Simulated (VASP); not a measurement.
Consider the following.

```
CoSi
1.0
   -1.66121     1.66121     3.80133
    1.66121    -1.66121     3.80133
    1.66121     1.66121    -3.80133
Co Si
2 2
Direct
  0.70811   0.70811   0.00000
  0.45811   0.95811   0.50000
  0.20789   0.20789   0.00000
  0.95789   0.45789   0.50000
```

Computed with PBEsol GGA, VASP's PBE PAW potentials (set 64) (plane waves; VASP). Run with 480 eV cut-off, 12×12×12 Γ-centred mesh, first-order Methfessel-Paxton smearing of 0.10 eV, potentials Co Si.

Each row applies one change to this cell, which was relaxed at other settings and keeps the small stress of the first row; at a fixed cut-off the stress holds a Pulay part, so it need not integrate to ΔE exactly. After the biaxial strain of +1.0 % and the isotropic strain of -4.0 %, the atoms were relaxed in the fixed strained cell; in the other changed rows they were not relaxed. Stress is in GPa, positive when the cell is compressed.

```tsv
change	ΔE (meV/atom)	σxx	σyy	σzz	largest shear component, with its sign (GPa)	largest force (eV/Å)
none	0.0	0.40	0.40	0.17	0.00	0.003
biaxial strain of +1.0 % in the xy plane	3.3	-5.35	-5.35	-2.78	0.00	0.003
atom 2 (Co) moved by 0.025 Å along y	0.7	0.47	0.47	0.23	-0.94	0.213
atom 2 (Co) moved by 0.150 Å along y	24.5	2.46	2.42	1.46	-5.39	1.334
uniaxial strain of -0.5 % along y	0.5	1.54	2.39	0.99	0.00	0.043
biaxial strain of +4.0 % in the xz plane	…	…	…	…	…	…
isotropic strain of -4.0 %	…	…	…	…	…	…
```

Task: Some entries are withheld; supply them.

Result: 
- isotropic strain of -4.0 %, ΔE (meV/atom): 135.3
- isotropic strain of -4.0 %, σxx: 41.19
- isotropic strain of -4.0 %, σyy: 41.19
- isotropic strain of -4.0 %, σzz: 36.64
- isotropic strain of -4.0 %, largest shear component, with its sign (GPa): 0.00
- isotropic strain of -4.0 %, largest force (eV/Å): 0.006
- biaxial strain of +4.0 % in the xz plane, ΔE (meV/atom): 47.0
- biaxial strain of +4.0 % in the xz plane, σxx: -17.25
- biaxial strain of +4.0 % in the xz plane, σyy: -12.29
- biaxial strain of +4.0 % in the xz plane, σzz: -15.67
- biaxial strain of +4.0 % in the xz plane, largest shear component, with its sign (GPa): 0.00
- biaxial strain of +4.0 % in the xz plane, largest force (eV/Å): 0.292

Failed runs are left out, and for metals the shear rows, which the mesh's noise covers.

The structure was generated: CoSi was put into the NbAs type (I4_1md) and left it on relaxation: Co and Si now alternate within nearly flat square layers. This hypothetical cell need not be its known phase. The run is not spin-polarised, so no magnetic state was tried.
